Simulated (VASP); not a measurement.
Level of theory: r2SCAN meta-GGA, VASP's PBE PAW potentials (set 64) (plane waves; VASP 6.6.1).

The input files of a VASP run:

KPOINTS:
```
Automatic mesh
0
Gamma
9 9 9
0 0 0
```

### INCAR
```
ENCUT  =  400
PREC  =  Accurate
SIGMA  =  0.1
LORBIT  =  10
ISMEAR  =  1   # Methfessel-Paxton
IBRION  =  2   # conjugate gradients
LWAVE  =  .FALSE.
SYSTEM  =  CeH2
LCHARG  =  .FALSE.
METAGGA  =  R2SCAN
LMAXMIX  =  6   # l cut-off of mixed one-centre charges
ISPIN  =  2   # spin-polarised
ALGO  =  Normal   # blocked Davidson
LREAL  =  .FALSE.
NELM  =  100
LMIXTAU  =  .TRUE.
EDIFFG  =  -0.02   # ionic stop
NSW  =  60
ISIF  =  3   # ions, shape and volume
LASPH  =  .TRUE.
EDIFF  =  1E-6
```

POSCAR:
```
CeH2
1
   -0.0000000000     2.7412147560     2.7412147560
    2.7412147560     0.0000000000     2.7412147560
    2.7412147560     2.7412147560    -0.0000000000
Ce H
1 2
Direct
  0.0000000000   0.0000000000   0.0000000000
  0.7500000000   0.7500000000   0.7500000000
  0.2500000000   0.2500000000   0.2500000000
```

POTCAR, in this order: Ce H (PBE.64 set). Program: vasp_std. The INCAR's line for the spin-polarised start is left out here.

The run wrote:

### OSZICAR
```
       N       E                     dE             d eps       ncg     rms          rms(c)
DAV:   1     0.827800822032E+02    0.82780E+02   -0.48965E+03  1540   0.117E+03
DAV:   2    -0.371409150279E+02   -0.11992E+03   -0.11732E+03  2300   0.221E+02
DAV:   3    -0.440807395058E+02   -0.69398E+01   -0.68721E+01  1612   0.798E+01
DAV:   4    -0.445735480594E+02   -0.49281E+00   -0.47354E+00  3032   0.182E+01
DAV:   5    -0.445981578869E+02   -0.24610E-01   -0.19166E-01  2767   0.328E+00    0.111E+01
DAV:   6    -0.401421716452E+02    0.44560E+01   -0.27640E+01  2572   0.281E+01    0.970E+00
DAV:   7    -0.394807232270E+02    0.66145E+00   -0.90543E+00  2553   0.224E+01    0.434E+00
DAV:   8    -0.396054439010E+02   -0.12472E+00   -0.19846E+00  2560   0.109E+01    0.347E+00
DAV:   9    -0.394909939515E+02    0.11445E+00   -0.15738E-01  2787   0.408E+00    0.134E+00
DAV:  10    -0.395104420005E+02   -0.19448E-01   -0.15300E-01  2826   0.346E+00    0.949E-01
DAV:  11    -0.395134507646E+02   -0.30088E-02   -0.31609E-02  2710   0.146E+00    0.430E-01
DAV:  12    -0.395066057706E+02    0.68450E-02   -0.41958E-02  2698   0.198E+00    0.217E-01
DAV:  13    -0.395168539989E+02   -0.10248E-01   -0.81391E-03  2281   0.860E-01    0.217E-01
DAV:  14    -0.395167204556E+02    0.13354E-03   -0.24853E-03  2646   0.516E-01    0.125E-01
DAV:  15    -0.395170074095E+02   -0.28695E-03   -0.11371E-03  2226   0.338E-01    0.467E-02
DAV:  16    -0.395169865415E+02    0.20868E-04   -0.34352E-04  2543   0.165E-01    0.180E-02
DAV:  17    -0.395169731904E+02    0.13351E-04   -0.31511E-05  2575   0.517E-02    0.877E-03
DAV:  18    -0.395169735847E+02   -0.39426E-06   -0.44524E-05  2492   0.683E-02    0.870E-03
DAV:  19    -0.395169729082E+02    0.67653E-06   -0.47592E-06  2576   0.212E-02
   1 F= -.39516973E+02 E0= -.39512181E+02  d E =-.395170E+02  mag=     1.0409
```

File OUTCAR:
```
------------------------ aborting loop because EDIFF is reached ----------------------------------------
  FORCE on cell =-STRESS in cart. coord.  units (eV):
  Direction    XX          YY          ZZ          XY          YZ          ZX
  --------------------------------------------------------------------------------------
  Total       -0.0451091     -0.0451091     -0.0451091      0.0000000      0.0000000     -0.0000000
  in kB       -1.7543471     -1.7543471     -1.7543471      0.0000000      0.0000000     -0.0000000
  external PRESSURE =      -1.7543471 kB  Pullay stress =       0.0000000 kB
  volume of cell :       41.20
      direct lattice vectors                 reciprocal lattice vectors
     0.000000000  2.741214756  2.741214756    -0.182400886  0.182400886  0.182400886
     2.741214756  0.000000000  2.741214756     0.182400886 -0.182400886  0.182400886
     2.741214756  2.741214756  0.000000000     0.182400886  0.182400886 -0.182400886
 POSITION                                       TOTAL-FORCE (eV/Angst)
 -----------------------------------------------------------------------------------
      0.00000      0.00000      0.00000         0.000000      0.000000      0.000000
      4.11182      4.11182      4.11182        -0.000000     -0.000000     -0.000000
      1.37061      1.37061      1.37061         0.000000     -0.000000      0.000000
 -----------------------------------------------------------------------------------
    total drift:                               -0.000000     -0.000000      0.000000
  FREE ENERGIE OF THE ION-ELECTRON SYSTEM (eV)
  ---------------------------------------------------
  free  energy   TOTEN  =       -39.5169729082 eV

  energy  without entropy=      -39.5025969416  energy(sigma->0) =      -39.51218092

 total charge

# of ion       s       p       d       f       tot
--------------------------------------------------
    1        2.074   5.766   0.745   1.021   9.607
    2        0.564   0.005   0.000   0.000   0.569
    3        0.564   0.005   0.000   0.000   0.569
--------------------------------------------------
tot          3.201   5.777   0.745   1.021  10.744

 magnetization (x)

# of ion       s       p       d       f       tot
--------------------------------------------------
    1        0.003  -0.005   0.055   0.844   0.896
    2       -0.005   0.001   0.000   0.000  -0.005
    3       -0.005   0.001   0.000   0.000  -0.005
--------------------------------------------------
tot         -0.008  -0.003   0.055   0.844   0.887

 reached required accuracy - stopping structural energy minimisation
```
(Selected blocks of OUTCAR.)

The run has a spin-polarised start.

The structure comes from a computed database's CeH2 entry (Fm-3m); how it stands against other phases isn't given here. It was relaxed first. The start is the result of an earlier pass.
